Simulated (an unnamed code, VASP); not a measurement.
## One calculation of ZrBrF, two programs

```
CELL_PARAMETERS angstrom
3.80769 0.00000 0.00000
0.00000 3.84429 0.00000
0.00000 0.00000 3.96276
ATOMIC_POSITIONS crystal
Zr 0.00000 0.00000 0.00000
Br 0.50000 0.50000 0.00000
F 0.50000 0.50000 0.50000
```

Change from the starting cell: species swapped into the TmCoC type (Pmmm, No. 47).

Alike in both runs: task relaxation of cell and atoms; functional PBE; k mesh 4 × 4 × 4; occupations gaussian, width 0.1 eV; no spin polarisation.

|  | VASP | unnamed code |
| --- | --- | --- |
| version | VASP 6.6.1 | unnamed code |
| potentials or method | VASP PAW PBE potentials, release 64 (Zr_sv, Br, F) | scalar-relativistic, plane waves, PAW |
| plane-wave cutoff (eV) | 600 | 420 |
| valence electrons in the cell | 26 | 26 |

VASP gave:

```
gap on the k mesh at the Fermi level, each at its own relaxed structure (eV) : none
relaxed volume (Å³/atom)                                                     : 23.42
relaxed cell length with the largest relative difference (Å)                 : 5.171
energy change over the relaxation (meV/atom)                                 : -758
```

Question: What did the unnamed code give for the same quantities?

Answer: gap on the k mesh at the Fermi level, each at its own relaxed structure (eV): none; relaxed volume (Å³/atom): 24.04; relaxed cell length with the largest relative difference (Å): 5.280; energy change over the relaxation (meV/atom): -784.

A gap of «none» marks a metal or a gap that the smearing closes.

Caveats: the k mesh is coarse (spacing up to 0.41 Å⁻¹), so the values aren't converged; the volume moved by over 15 % (VASP).

Time and hardware:

|  | VASP | unnamed code |
| --- | --- | --- |
| wall time | not given | 21 s |
| run on | 1 core | 1 thread |
| processor | Intel Xeon 6975P-C (Granite Rapids) | Intel Xeon Platinum 8488C (Sapphire Rapids) |
| launch command | `mpirun -np 1 vasp_std > vasp.out` | `dft run input.yaml --threads 1 --pin off --max-ram 2560MiB --backend cpu --events-out ev --progress --plain --runs-dir out` |

Each run was timed once on a host shared with other jobs, which can slow it. The unnamed code's time covers its whole relaxation, of 14 steps. The unnamed code was a development build.
